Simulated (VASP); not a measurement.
Calculation: PBEsol GGA, VASP's PBE PAW potentials (set 64) (plane waves; VASP).

Input for VASP

### INCAR
```
ISMEAR = 1   ! Methfessel-Paxton
ISIF = 3
ALGO = Normal   ! blocked Davidson
SYSTEM = Y
EDIFF = 1E-6
PSTRESS = 50   ! kbar
SIGMA = 0.1   ! width (eV)
LCHARG = .FALSE.
GGA = PS   ! PBEsol
EDIFFG = -0.02   ! ionic stop
NELM = 100   ! most electronic steps
LWAVE = .FALSE.
LASPH = .TRUE.
IBRION = 2   ! conjugate gradients
PREC = Accurate
LMAXMIX = 4   ! l cut-off of mixed one-centre charges
ENCUT = 500   ! plane-wave cut-off (eV)
LREAL = .FALSE.
NSW = 40   ! most ionic steps
```

File POSCAR:
```
Y
1
    1.7302793128    -2.9969319705     0.0000000000
    1.7302793128     2.9969319705     0.0000000000
   -0.0000000000    -0.0000000000     5.4343078341
Y
2
Direct
  0.3333330000   0.6666670000   0.2500000000
  0.6666670000   0.3333330000   0.7500000000
```

File KPOINTS:
```
Automatic mesh
0
gamma
12 12 7
0 0 0
```

POTCAR, in this order: Y_sv (PBE.64 set). Program: vasp_std.

Task: Estimate the energy per atom (σ→0, without the PV term), band gap (on the k-mesh).

Result: 
- energy per atom (σ→0): -6.772 eV/atom
- band gap (on the k-mesh): none (metal, semimetal or under 0.01 eV)

**OSZICAR**
```
...
DAV:   7    -0.135560080082E+02    0.30812E-01   -0.81304E-01  3212   0.600E+00    0.184E+00
DAV:   8    -0.135443141328E+02    0.11694E-01   -0.14267E-01  2770   0.257E+00    0.517E-01
DAV:   9    -0.135442647918E+02    0.49341E-04   -0.49531E-03  2937   0.544E-01    0.175E-01
DAV:  10    -0.135442327414E+02    0.32050E-04   -0.66358E-04  2774   0.240E-01    0.643E-02
DAV:  11    -0.135442385604E+02   -0.58190E-05   -0.43157E-05  3279   0.522E-02    0.628E-02
DAV:  12    -0.135442346571E+02    0.39032E-05   -0.93585E-06  2623   0.263E-02    0.112E-02
DAV:  13    -0.135442349575E+02   -0.30032E-06   -0.85159E-07  1707   0.941E-03
   1 F= -.11785393E+02 E0= -.11785057E+02  d E =-.117854E+02
```

The compound is Y in the hcp structure. It was relaxed first under an external pressure of 5 GPa. F and E0 in the last line of OSZICAR are for the whole cell and include the PV term, which the energy per atom leaves out.
